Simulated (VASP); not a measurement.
# CuF (Pm-3m) in VASP: further runs

The runs below take CuF through single point, relaxation of cell and atoms, with PBE.

Program: VASP 6.6.1. These are calculated values, not measurements. Logs are shortened: lines on timing, memory, paths and dates and some standing lists are left out, and cuts for length are marked.

## 1. The crystal as given

Symmetry: Pm-3m, No. 221, cubic system. The conventional cell has a = 2.794 Å, b = 2.794 Å, c = 2.794 Å, α = 90.00°, β = 90.00°, γ = 90.00°. Around Cu (site symmetry m-3m) lie 8 F at 2.42 Å. Around F (site symmetry m-3m) lie 8 Cu at 2.42 Å.

The cell was built by a generator and needn't be a form met in nature.

## 2. Single point, PBE

Input file INCAR:

```
PREC     = Accurate       # precision mode
ENCUT    = 520            # plane-wave cutoff, eV
EDIFF    = 1E-6           # SCF threshold, eV
ISMEAR   = -1             # smearing method
SIGMA    = 0.02           # smearing width, eV
LREAL    = F              # projectors in reciprocal space
LASPH    = T              # aspherical terms in the spheres
NELM     = 100            # most SCF steps
ALGO     = Normal         # electronic algorithm
ISIF     = 2              # what is computed and relaxed
LWAVE    = F              # write WAVECAR
LCHARG   = F              # write CHGCAR
GGA      = PE             # functional
NBANDS   = 16             # bands
```

Input file KPOINTS:

```
Automatic mesh
0
Gamma
  10 10 10
```

Input file POSCAR:

```
CuF
1.0
    2.7936810894      0.0000000000      0.0000000000
    0.0000000000      2.7936810894      0.0000000000
    0.0000000000      0.0000000000      2.7936810894
Cu F
1 1
Direct
    0.0000000000      0.0000000000      0.0000000000
    0.5000000000      0.5000000000      0.5000000000
```

Potentials or basis: VASP PAW PBE potentials, release 64 (Cu, F).

Launch:

```
$ cat potpaw_PBE.64/Cu/POTCAR potpaw_PBE.64/F/POTCAR > POTCAR
$ mpirun -np 1 vasp_std > vasp.out
```

OUTCAR:

```text
PREC = Accurate
   ENCUT = 520
   EDIFF = 1E-6
   ISMEAR = -1
   LREAL = F
   LASPH = T
   NELM = 100
   ISIF = 2
   GGA = PE

 ion  position               nearest neighbor table
   1  0.000  0.000  0.000-
   2  0.500  0.500  0.500-

  LATTYP: Found a simple cubic cell.
 ALAT       =     2.7936810894

  Lattice vectors:

 A1 = (   2.7936810894,   0.0000000000,   0.0000000000)
 A2 = (   0.0000000000,   2.7936810894,   0.0000000000)
 A3 = (   0.0000000000,   0.0000000000,   2.7936810894)

Analysis of symmetry for initial positions (statically):
=====================================================================
 Subroutine PRICEL returns:
 Original cell was already a primitive cell.

 Routine SETGRP: Setting up the symmetry group for a
 simple cubic supercell.

 Subroutine GETGRP returns: Found 48 space group operations
 (whereof 48 operations were pure point group operations)
 out of a pool of 48 trial point group operations.

The static configuration has the point symmetry O_h .

Analysis of symmetry for dynamics (positions and initial velocities):
=====================================================================
 Subroutine PRICEL returns:
 Original cell was already a primitive cell.

 Routine SETGRP: Setting up the symmetry group for a
 simple cubic supercell.

 Subroutine GETGRP returns: Found 48 space group operations
 (whereof 48 operations were pure point group operations)
 out of a pool of 48 trial point group operations.

The dynamic configuration has the point symmetry O_h .

 Subroutine INISYM returns: Found 48 space group operations
 (whereof 48 operations are pure point group operations),
 and found     1 'primitive' translations

----------------------------------------------------------------------------------------

                                     Primitive cell

  volume of cell :      21.8037

  direct lattice vectors                    reciprocal lattice vectors
     2.793681089  0.000000000  0.000000000     0.357950664  0.000000000  0.000000000
     0.000000000  2.793681089  0.000000000     0.000000000  0.357950664  0.000000000
     0.000000000  0.000000000  2.793681089     0.000000000  0.000000000  0.357950664

  length of vectors
     2.793681089  2.793681089  2.793681089     0.357950664  0.357950664  0.357950664
[... 77 lines left out ...]
   LSORBIT =      F    spin-orbit coupling
   LASPH  =      T    aspherical Exc in radial PAW
   ENCUT  =  520.0 eV  38.22 Ry    6.18 a.u.   5.19  5.19  5.19*2*pi/ulx,y,z
   NELM   =    100;   NELMIN=  2; NELMDL= -5     # of ELM steps
   EDIFF  = 0.1E-05   stopping-criterion for ELM
   LREAL  =      F    real-space projection
   EDIFFG = 0.1E-04   stopping-criterion for IOM
   NSW    =      0    number of steps for IOM
   IBRION =     -1    ionic relax: 0-MD 1-quasi-New 2-CG
   NFREE  =      0    steps in history (QN), initial steepest desc. (CG)
   ISIF   =      2    stress and relaxation
   ISYM   =      2    0-nonsym 1-usesym 2-fastsym
   POTIM  = 0.5000    time-step for ionic-motion
   TEBEG  =    0.0;   TEEND  =   0.0 temperature during run
   PSTRESS=    0.0 pullay stress
   NELECT =      18.0000    total number of electrons
   NUPDOWN=      -1.0000    fix difference up-down
   EMIN   =  10.00;   EMAX   =-10.00  energy-range for DOS
   EFERMI =   0.00;   METHOD = LEGACY
   ISMEAR =    -1;   SIGMA  =   0.02  broadening in eV -4-tet -1-fermi 0-gaus
   EFERMI_NEDOS =   21; number of points for ismear=-14 and -15
   IALGO  =     38    algorithm
   IMIX   =      4    mixing-type and parameters
     AMIX     =   0.40;   BMIX     =  1.00
     AMIX_MAG =   1.60;   BMIX_MAG =  1.00
  volume/ion in A,a.u.               =      10.90        73.57
  Fermi-wavevector in a.u.,A,eV,Ry     =   1.535756  2.902158 32.089966  2.358546
  Thomas-Fermi vector in A             =   2.642500
   LORBIT       =      0    0 simple, 1 ext, 2 COOP (PROOUT), +10 PAW based schemes
   GGA     = PE    functional components
   LHFCALC =     F    Hartree Fock is set to
   AEXX    =    0.0000 exact exchange contribution
   IVDW    =     0    specifies the selected vdW correction
   LEPSILON=     F    determine dielectric tensor
   LRPA    =     F    only Hartree local field effects (RPA)
 non-spin polarized calculation
  energy-cutoff  :      520.00
  volume of cell :       21.80
 maximum number of plane-waves:       624
 NGX is ok and might be reduce to    24
   NGX = 11   NGY = 11   NGZ = 11

 number of electron      18.0000025 magnetization

 Free energy of the ion-electron system (eV)
  ---------------------------------------------------
  ext. energy  EPLUGINS =         0.00000000
  ---------------------------------------------------
  free energy    TOTEN  =        -6.99256839 eV

  energy without entropy =       -6.99019581  energy(sigma->0) =       -6.99138210

 E-fermi :   4.3034     XC(G=0): -11.5242

 val. band max:        4.3006569700   @ k =   0.5000   0.5000   0.1000
 cond. band min:       4.3062641563   @ k =   0.5000   0.5000   0.2000
 fundamental gap:      0.0056071864
 Fermi energy:         4.3034438221

 k-point     1 :       0.0000    0.0000    0.0000
  band No.  band energies     occupation
      1     -19.3878      2.00000
      2       0.1341      2.00000
      3       0.1341      2.00000
      4       0.1341      2.00000
      5       2.4338      2.00000
      6       2.5889      2.00000
[... 433 lines left out ...]
      3      -0.1595      2.00000
      4      -0.1235      2.00000
      5       2.8611      2.00000
      6       3.5049      2.00000
[... 8 lines left out ...]
     15      27.5387      0.00000
     16      27.7776      0.00000

 [... further k-points ...]

------------------------ aborting loop because EDIFF is reached ----------------------------------------

  FORCE on cell =-STRESS in cart. coord.  units (eV):
  Direction    XX          YY          ZZ          XY          YZ          ZX
  --------------------------------------------------------------------------------------
  -------------------------------------------------------------------------------------
  Total       -0.0113903     -0.0113903     -0.0113903     -0.0000000     -0.0000000      0.0000000
  in kB       -0.8369818     -0.8369818     -0.8369818     -0.0000000     -0.0000000      0.0000000
  external PRESSURE =      -0.8369818 kB  Pullay stress =       0.0000000 kB

 VOLUME and BASIS-vectors are now :
 -----------------------------------------------------------------------------
  energy-cutoff  :      520.00
  volume of cell :       21.80
      direct lattice vectors                 reciprocal lattice vectors
     2.793681089  0.000000000  0.000000000     0.357950664  0.000000000  0.000000000
     0.000000000  2.793681089  0.000000000     0.000000000  0.357950664  0.000000000
     0.000000000  0.000000000  2.793681089     0.000000000  0.000000000  0.357950664

 POSITION                                       TOTAL-FORCE (eV/Angst)
 -----------------------------------------------------------------------------------
      0.00000      0.00000      0.00000         0.000000      0.000000      0.000000
      1.39684      1.39684      1.39684         0.000000      0.000000      0.000000
 -----------------------------------------------------------------------------------
    total drift:                                0.000000      0.000000     -0.000000

  FREE ENERGIE OF THE ION-ELECTRON SYSTEM (eV)
  ---------------------------------------------------
  free  energy   TOTEN  =        -6.9925683942 eV

  energy  without entropy=       -6.9901958060  energy(sigma->0) =       -6.99138210
```

stdout:

```text
POSCAR found type information on POSCAR CuF
 POSCAR found :  2 types and       2 ions
 scaLAPACK will be used
 LDA part: xc-table for (Slater+PW92), standard interpolation
 POSCAR, INCAR and KPOINTS ok, starting setup
 FFT: planning ... GRIDC
 FFT: planning ... GRID_SOFT
 FFT: planning ... GRID
 WAVECAR not read
 entering main loop
```

Run time: 13 s. Hardware: 1 thread of Intel Xeon Platinum 8488C (Sapphire Rapids), shared host; peak memory 0.15 GiB.

What came out:

```
Free energy            : -6.9926 eV
Pressure               : -0.1 GPa
Band gap on the k mesh : none (metal or under the smearing width)
```

Caveat: the run has no spin polarisation; semilocal functionals often make such compounds metallic where correlation or magnetic order opens a gap, which also shifts bond lengths.

## 3. Relaxation of cell and atoms, PBE

This run uses another cell than the first one, of 5.48 Å³/atom, 0.503 times its volume.

Input file INCAR:

```
SYSTEM = CuF
  ALGO = Normal
  EDIFF = 1E-6
  EDIFFG = -0.005
  ENCUT = 600
  GGA = PE
  IBRION = 2
  ISIF = 3
  ISMEAR = -1
  LASPH = .TRUE.
  LCHARG = .FALSE.
  LREAL = .FALSE.
  LWAVE = .FALSE.
  NELM = 100
  NSW = 80
  PREC = Accurate
  SIGMA = 0.02
```

Input file KPOINTS:

```
k-points
0
G
  10 10 10
  0 0 0
```

Input file POSCAR:

```
CuF
1.0
    2.2218332067      0.0000000000      0.0000000000
    0.0000000000      2.2218332067      0.0000000000
    0.0000000000      0.0000000000      2.2218332067
Cu F
1 1
Direct
    0.0000000000      0.0000000000      0.0000000000
    0.5000000000      0.5000000000      0.5000000000
```

Potentials or basis: VASP PAW PBE potentials, release 64 (Cu, F).

Launch:

```
$ cat potpaw_PBE.64/Cu/POTCAR potpaw_PBE.64/F/POTCAR > POTCAR
$ mpirun -np 1 vasp_std > vasp.out
```

Wall time 66 s (1 thread of Intel Xeon Platinum 8488C (Sapphire Rapids), shared host); peak memory 0.13 GiB.

Results (log left out):

```yaml
Free_energy: -6.7651 eV
Relaxed_volume: 10.03 Å³/atom
Relaxed_cell: a = 2.717 Å, b = 2.717 Å, c = 2.717 Å, α = 90.00°, β = 90.00°, γ = 90.00°
Space_group_after_relaxing_to_0.05_Å: Pm-3m (No. 221)
Energy_gained_by_relaxing: 2878.0 meV/atom
Ionic_steps: 9
Pressure_after_relaxing: 0.0 GPa
Band_gap_on_the_k_mesh: none (metal or under the smearing width)
```

Step by step:
```
step  energy change (eV)  largest force (eV/Å)  pressure (GPa)  volume (Å³)
   1              0.0000                0.0000          340.58        10.97
   2              1.6651                0.0000          -96.61        41.83
   3             -5.6078                0.0000          -18.25        22.47
   4             -5.7275                0.0000           -8.73        21.09
   5             -5.7560                0.0000            0.20        20.05
   6             -5.7548                0.0000           -1.94        20.27
   7             -5.7556                0.0000            1.06        19.95
   8             -5.7560                0.0000           -0.15        20.07
   9             -5.7560                0.0000            0.05        20.06
```

Final structure:
```
CELL_PARAMETERS angstrom
2.71695 0.00000 0.00000
0.00000 2.71695 0.00000
0.00000 0.00000 2.71695
ATOMIC_POSITIONS crystal
Cu 0.00000 0.00000 0.00000
F 0.50000 0.50000 0.50000
```

Levels at points of the mesh, in eV from the Fermi level:
```
           k point  band 6  band 7  band 8  band 9  band 10  band 11  band 12  band 13
(0.00, 0.00, 0.00)   -1.99   -1.88   -0.36   -0.36    -0.36    15.48    15.48    17.39
(0.50, 0.00, 0.00)   -0.44   -0.31   -0.16   -0.16     4.25     5.02    16.97    16.97
(0.50, 0.50, 0.00)   -1.29   -0.78   -0.78   -0.01     5.09     8.74     8.74    15.14
(0.50, 0.50, 0.50)   -0.02   -0.02    0.02    0.02     6.92     6.92     6.92    11.84
```

Caveat: the volume moved by over 15 % at a fixed basis, so the end points are rough; the run has no spin polarisation; semilocal functionals often make such compounds metallic where correlation or magnetic order opens a gap, which also shifts bond lengths. With open d or f shells a metallic result of PBE can be an artefact of self-interaction; +U or a hybrid may open a gap.
